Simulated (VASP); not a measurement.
OSZICAR of a VASP run on NiAl (CsCl type):

**OSZICAR**
```
       N       E                     dE             d eps       ncg     rms          rms(c)
DAV:   1     0.363368352311E+02    0.36337E+02   -0.48767E+03  4368   0.110E+03
DAV:   2    -0.834437518261E+01   -0.44681E+02   -0.42412E+02  4336   0.187E+02
DAV:   3    -0.939770328701E+01   -0.10533E+01   -0.10464E+01  5104   0.382E+01
DAV:   4    -0.941304649920E+01   -0.15343E-01   -0.15339E-01  5034   0.417E+00
DAV:   5    -0.941347187304E+01   -0.42537E-03   -0.42537E-03  4940   0.693E-01    0.889E+00
DAV:   6    -0.103060498815E+02   -0.89258E+00   -0.28864E+01  4766   0.935E+01    0.105E+01
DAV:   7    -0.867860038444E+01    0.16274E+01   -0.91781E+00  4768   0.573E+01    0.110E+00
DAV:   8    -0.866913646596E+01    0.94639E-02   -0.19445E-01  4940   0.511E+00    0.871E-01
DAV:   9    -0.866076904450E+01    0.83674E-02   -0.38313E-02  5016   0.325E+00    0.791E-02
DAV:  10    -0.866073342298E+01    0.35622E-04   -0.49267E-04  4658   0.303E-01    0.386E-02
DAV:  11    -0.866073245699E+01    0.96600E-06   -0.34523E-05  5236   0.910E-02    0.723E-03
DAV:  12    -0.866073180892E+01    0.64806E-06   -0.20410E-06  2754   0.197E-02
   1 F= -.86607318E+01 E0= -.86606040E+01  d E =-.383450E-03
```

Question: Which electronic solver shows in the log?

Answer: It is blocked Davidson (ALGO = Normal, or the opening steps of other solvers). The INCAR had ALGO = Normal.

Question: How was spin treated?

Answer: Without spin polarisation: there is no mag entry.

Question: Can the final energy be trusted as converged?

Answer: Self-consistency was reached. It stopped with EDIFF = 1E-6, NELM = 100 (PBE GGA + U (Dudarev), plane waves, VASP's PBE PAW potentials (set 64)).

The compound is NiAl in the CsCl type structure. The cell was not relaxed at this level: it is strained from cubic to orthorhombic (2.863, 2.967 and 2.964 Å), and atoms are displaced from their ideal sites. The run is one of a series of settings (LDAU = .TRUE., LDAUJ = 0 0, LDAUL = -1 2, LDAUTYPE = 2, LDAUU = 0 3.0 against the base run), some of them coarse on purpose. The run is not spin-polarised, so no magnetic state was tried. The electron count is odd and the run is not spin-polarised, which forces a metal.
